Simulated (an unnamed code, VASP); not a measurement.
**AlCl in VASP and in the unnamed code**

File INCAR:

```
PREC = Accurate
ENCUT = 600
EDIFF = 1E-6
ISMEAR = -1
SIGMA = 0.05
LREAL = False
LASPH = True
NELM = 80
ALGO = Normal
ISIF = 3
LWAVE = False
LCHARG = False
METAGGA = R2SCAN
LMIXTAU = True
IBRION = 2
NSW = 40
EDIFFG = -0.005
```

Contents of KPOINTS:

```
Automatic mesh
0
Gamma
  8 8 8
```

The input POSCAR:

```
AlCl
1.0
    0.0000000000      2.8486347600      2.8486347600
    2.8486347600      0.0000000000      2.8486347600
    2.8486347600      2.8486347600      0.0000000000
Al Cl
1 1
Direct
    0.5000000000      0.5000000000      0.5000000000
    0.0000000000      0.0000000000      0.0000000000
```

File input.yaml:

```yaml
crystal:
  lattice:
    - [0.0, 2.84863476, 2.84863476]
    - [2.84863476, 0.0, 2.84863476]
    - [2.84863476, 2.84863476, 0.0]
  atoms:
    - { symbol: Al, position: [0.5, 0.5, 0.5] }
    - { symbol: Cl, position: [0.0, 0.0, 0.0] }
hamiltonian:
  xc: r2scan
  pseudopotentials: { kind: paw }
kpoints:
  mp_grid: { grid: [8, 8, 8] }
scf:
  occupations: { method: fermi_dirac, width: 0.05 }
output:
  forces: true
  stress: true
  eigenvalues: true
relax:
  f_tol: 0.01
  max_steps: 40
  cell: { stress_tol: 0.05 }
```

The cell was built by a generator and needn't be a form met in nature.

Alike in both runs: task relaxation of cell and atoms; functional r2SCAN; k mesh 8 × 8 × 8; occupations fermi-dirac, width 0.05 eV; no spin polarisation.

|  | VASP | unnamed code |
| --- | --- | --- |
| version | VASP 6.6.1 | unnamed code |
| potentials or method | VASP PAW PBE potentials, release 64 (Al, Cl) | unnamed-code PAW |
| plane-wave cutoff (eV) | 600 | 500 |
| valence electrons in the cell | 10 | 10 |

|  | VASP | unnamed code | unnamed code less VASP |
| --- | --- | --- | --- |
| gap on the k mesh at the Fermi level, each at its own relaxed structure (eV) | 0.72 | 0.72 | +0.003 |
| relaxed volume (Å³/atom) | 28.22 | 28.30 | +0.078 |
| relaxed cell length with the largest relative difference (Å) | 4.306 | 4.310 | +0.0040 |
| energy change over the relaxation (meV/atom) | -81 | -82 | -0.7 |

Caveats: the volume moved by over 15 %; the PAW data sets were made with another functional, which shifts forces and pressure a little (VASP); the plane-wave basis is chosen anew once the cell has moved, so the energies of steps on either side of that aren't comparable (unnamed code); the PAW data sets come from PBE, with cores solved anew for the run's functional, which leaves a small shift of forces and pressure (unnamed code). r2SCAN opens gaps a little over a GGA but as a rule still falls short of measured ones. A k mesh can miss the band edges.

Run times:

- unnamed code: 8.3 s of wall time on 2 threads of an Arm Neoverse V1, started by `dft run input.yaml --threads 2 --pin off --max-ram 5632MiB --backend cpu --events-out ev --progress --plain --runs-dir out`.

Each time is that of a single run on a shared host, so it is rough. The unnamed code's time covers its whole relaxation, of 5 steps. The unnamed code was a development build. These times show the scale of the cost.
